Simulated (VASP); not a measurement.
Calculation: LDA (Ceperley-Alder, Perdew-Zunger), VASP's LDA PAW potentials (set 64) (plane waves; VASP).

Input for VASP

### KPOINTS
```
Automatic mesh
0
Gamma
5 5 5
0 0 0
```

INCAR:
```
! general
SYSTEM = K2S
PREC   = Accurate
ENCUT  = 400   ! plane-wave cut-off (eV)
LREAL  = .FALSE.   ! projection in real space or not
LASPH  = .TRUE.   ! aspherical one-centre terms

! electronic loop
EDIFF  = 1E-8   ! SCF stop (eV)
NELM   = 100   ! most electronic steps
ALGO   = Normal

! smearing
ISMEAR = 0   ! Gaussian
SIGMA  = 0.05

! ions
IBRION = 1
NSW    = 30
ISIF   = 2
EDIFFG = -0.001   ! ionic stop

! output
LWAVE  = .FALSE.
LCHARG = .FALSE.
```

POSCAR:
```
K2S
1
    0.0000000000     3.6022813587     3.6022813587
    3.6022813587     0.0000000000     3.6022813587
    3.6022813587     3.6022813587     0.0000000000
K S
2 1
Direct
  0.2500000000   0.2500000000   0.2500000000
  0.7500000000   0.7500000000   0.7500000000
  0.0000000000   0.0000000000   0.0000000000
```

POTCAR, in this order: K_sv S (LDA.64 set). Program: vasp_std.

Q: What does the run give for the energy per atom (σ→0)?

A: 
```yaml
energy per atom (σ→0): -3469 meV/atom
```

OSZICAR:
```
...
DAV:  11    -0.104068589064E+02    0.32284E-04   -0.67585E-04   488   0.942E-02    0.102E-01
DAV:  12    -0.104068861370E+02   -0.27231E-04   -0.90906E-05   400   0.569E-02    0.471E-02
DAV:  13    -0.104068850895E+02    0.10475E-05   -0.47414E-06   528   0.122E-02    0.197E-02
DAV:  14    -0.104068852681E+02   -0.17858E-06   -0.31111E-06   408   0.126E-02    0.114E-02
DAV:  15    -0.104068849566E+02    0.31148E-06   -0.23106E-06   544   0.654E-03    0.320E-03
DAV:  16    -0.104068849514E+02    0.51587E-08   -0.21159E-07   336   0.191E-03    0.102E-03
DAV:  17    -0.104068849478E+02    0.36716E-08   -0.15977E-08   320   0.103E-03
   1 F= -.10406885E+02 E0= -.10406885E+02  d E =-.104069E+02
```

The compound is K2S in the antifluorite structure. It was relaxed first, which changed the volume by -8 %. The start is the result of an earlier pass.
